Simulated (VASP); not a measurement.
These are PBEsol GGA, VASP's PBE PAW potentials (set 64) (plane waves; VASP) values and carry that method's errors.

VASP ran on this input.

File KPOINTS:
```
k-points along high-symmetry lines
10
Line-mode
Reciprocal
  0.000000   0.000000   0.000000 ! GAMMA
  0.000000   0.500000   0.000000 ! M

  0.000000   0.500000   0.000000 ! M
 -0.333333   0.666667   0.000000 ! K

 -0.333333   0.666667   0.000000 ! K
  0.000000   0.000000   0.000000 ! GAMMA

  0.000000   0.000000   0.000000 ! GAMMA
  0.000000   0.000000   0.500000 ! A

  0.000000   0.000000   0.500000 ! A
  0.000000   0.500000   0.500000 ! L

  0.000000   0.500000   0.500000 ! L
 -0.333333   0.666667   0.500000 ! H

 -0.333333   0.666667   0.500000 ! H
  0.000000   0.000000   0.500000 ! A

  0.000000   0.500000   0.500000 ! L
  0.000000   0.500000   0.000000 ! M

 -0.333333   0.666667   0.500000 ! H
 -0.333333   0.666667   0.000000 ! K
```

INCAR:
```
SYSTEM  =  MnAs
PREC  =  Accurate; ENCUT  =  520; LREAL  =  .FALSE.
LASPH  =  .TRUE.; ICHARG  =  11
EDIFF  =  1E-7; NELM  =  100; ALGO  =  Normal
LMAXMIX  =  4
ISMEAR  =  0; SIGMA  =  0.05
GGA  =  PS
MAGMOM  =  2.4 2.4 -0.1 -0.1
ISPIN  =  2
LWAVE  =  .FALSE.; LCHARG  =  .FALSE.; LORBIT  =  11
```

POSCAR:
```
MnAs
5.3113340
  0.3371218144  -0.5839120270   0.0000000000
  0.3371218144   0.5839120270   0.0000000000
  0.0000000000   0.0000000000   1.0000000384
Mn As
2 2
Direct
  0.0000000000   0.0000000000   0.5000000000
  0.0000000000   0.0000000000   0.0000000000
  0.3333330000   0.6666670000   0.2500000000
  0.6666670000   0.3333330000   0.7500000000
```

POTCAR, in this order: Mn_pv As (PBE.64 set). Program: vasp_std. Read from the step before: CHGCAR.

Task: What will the output report for the number of irreducible k-points (NKPTS), largest plane-wave count, number of space-group operations, FFT grid (NGX, NGY, NGZ)?

Result: 
number of irreducible k-points (NKPTS): 90
largest plane-wave count: 1616
number of space-group operations: 24
FFT grid (NGX, NGY, NGZ): 28 × 28 × 40

The compound is MnAs in the NiAs type structure. It was relaxed first, which changed the volume by -14 %.
